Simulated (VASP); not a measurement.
These are PBE GGA, VASP's PBE PAW potentials (set 64) (plane waves; VASP) values and carry that method's errors.

VASP ran on this input.

**INCAR**
```
# general
SYSTEM   =  PbO2
PREC     =  Accurate
ENCUT    =  520
LREAL    =  .FALSE.
LASPH    =  .TRUE.
ICHARG   =  11

# electronic loop
EDIFF    =  1E-7
NELM     =  100
ALGO     =  Normal
LMAXMIX  =  4

# smearing
ISMEAR   =  0
SIGMA    =  0.05

# functional
GGA      =  PE

# output
LWAVE    =  .FALSE.
LCHARG   =  .FALSE.
LORBIT   =  11
```

KPOINTS:
```
k-points along high-symmetry lines
10
Line-mode
Reciprocal
  0.000000   0.000000   0.000000 ! GAMMA
  0.000000   0.500000   0.000000 ! X

  0.000000   0.500000   0.000000 ! X
  0.500000   0.500000   0.000000 ! M

  0.500000   0.500000   0.000000 ! M
  0.000000   0.000000   0.000000 ! GAMMA

  0.000000   0.000000   0.000000 ! GAMMA
  0.000000   0.000000   0.500000 ! Z

  0.000000   0.000000   0.500000 ! Z
  0.000000   0.500000   0.500000 ! R

  0.000000   0.500000   0.500000 ! R
  0.500000   0.500000   0.500000 ! A

  0.500000   0.500000   0.500000 ! A
  0.000000   0.000000   0.500000 ! Z

  0.000000   0.500000   0.000000 ! X
  0.000000   0.500000   0.500000 ! R

  0.500000   0.500000   0.000000 ! M
  0.500000   0.500000   0.500000 ! A
```

File POSCAR:
```
PbO2
1
    5.0687934915    -0.0000000000     0.0000000000
   -0.0000000000     5.0687934915     0.0000000000
    0.0000000000     0.0000000000     3.4552715644
Pb O
2 4
Direct
  1.0000000000   0.0000000000   0.0000000000
  0.5000000000   0.5000000000   0.5000000000
  0.3077796410   0.3077796410   0.0000000000
  0.8077796410   0.1922203590   0.5000000000
  0.1922203590   0.8077796410   0.5000000000
  0.6922203590   0.6922203590   1.0000000000
```

POTCAR, in this order: Pb_d O (PBE.64 set). Program: vasp_std. Read from the step before: CHGCAR.

Output

**OSZICAR**
```
       N       E                     dE             d eps       ncg     rms          rms(c)
DAV:   1     0.669816339046E+03    0.66982E+03   -0.26412E+04  5580   0.204E+03
DAV:   2     0.610789768419E+02   -0.60874E+03   -0.59064E+03  6103   0.551E+02
DAV:   3    -0.274891261464E+02   -0.88568E+02   -0.86547E+02  7211   0.227E+02
DAV:   4    -0.315095017245E+02   -0.40204E+01   -0.40012E+01  6517   0.509E+01
DAV:   5    -0.316867622657E+02   -0.17726E+00   -0.17719E+00  7775   0.106E+01
DAV:   6    -0.316923499239E+02   -0.55877E-02   -0.55876E-02  7111   0.173E+00
DAV:   7    -0.316925576661E+02   -0.20774E-03   -0.20774E-03  8093   0.274E-01
DAV:   8    -0.316925593472E+02   -0.16811E-05   -0.16809E-05  7108   0.276E-02
DAV:   9    -0.316925593806E+02   -0.33368E-07   -0.33233E-07  6033   0.417E-03
   1 F= -.31692559E+02 E0= -.31692037E+02  d E =-.104462E-02
```

**OUTCAR**
```
 val. band max:        3.6825505924   @ k =   0.0000   0.0000   0.1667

 cond. band min:       3.7571283036   @ k =   0.1111   0.1111   0.0000



 k-point     1 :       0.0000    0.0000    0.0000
  band No.  band energies     occupation
      1     -14.2319      2.00000
      2     -14.1956      2.00000
      3     -12.6337      2.00000
      4     -12.6337      2.00000
      5     -11.7635      2.00000
      6     -11.6103      2.00000
      7     -11.5764      2.00000
      8     -11.5764      2.00000
      9     -11.4327      2.00000
     10     -11.3436      2.00000
     11     -11.3135      2.00000
     12     -11.2775      2.00000
     13     -11.2775      2.00000
     14      -9.3441      2.00000
     15      -4.1800      2.00000
     16       0.5647      2.00000
     17       0.6259      2.00000
     18       0.6259      2.00000
     19       1.4498      2.00000
     20       1.8295      2.00000
     21       2.0490      2.00000
     22       2.9896      2.00000
     23       3.1046      2.00000
     24       3.1046      2.00000
     25       3.2043      2.00000
     26       3.2043      2.00000
     27       3.8426      0.00064
     28       7.6061      0.00000
     29       9.4681      0.00000
     30       9.4681      0.00000
     31      13.3268      0.00000

 k-point     2 :       0.0000    0.0556    0.0000
  band No.  band energies     occupation
      1     -14.2246      2.00000
      2     -14.1907      2.00000
      3     -12.6683      2.00000
      4     -12.6500      2.00000
      5     -11.7253      2.00000
      6     -11.6054      2.00000
      7     -11.5760      2.00000
      8     -11.5760      2.00000
      9     -11.4316      2.00000
     10     -11.3393      2.00000
     11     -11.3142      2.00000
     12     -11.2779      2.00000
     13     -11.2779      2.00000
     14      -9.3553      2.00000
     15      -4.1610      2.00000
     16       0.4519      2.00000
     17       0.5749      2.00000
     18       0.6392      2.00000
...
```

The band edges printed above are the extremes over the sampled k-points only. They lie 0.07 eV apart, which on so coarse a path doesn't show that there is a gap: the bands may cross between the points. The density is held fixed in this step, so its total energy and stress have no physical meaning. Unless said otherwise, spin-orbit coupling is left out, though it shifts the bands of the heavy elements here.

The compound is PbO2 in the rutile structure. It was relaxed first, which changed the volume by +6 %.
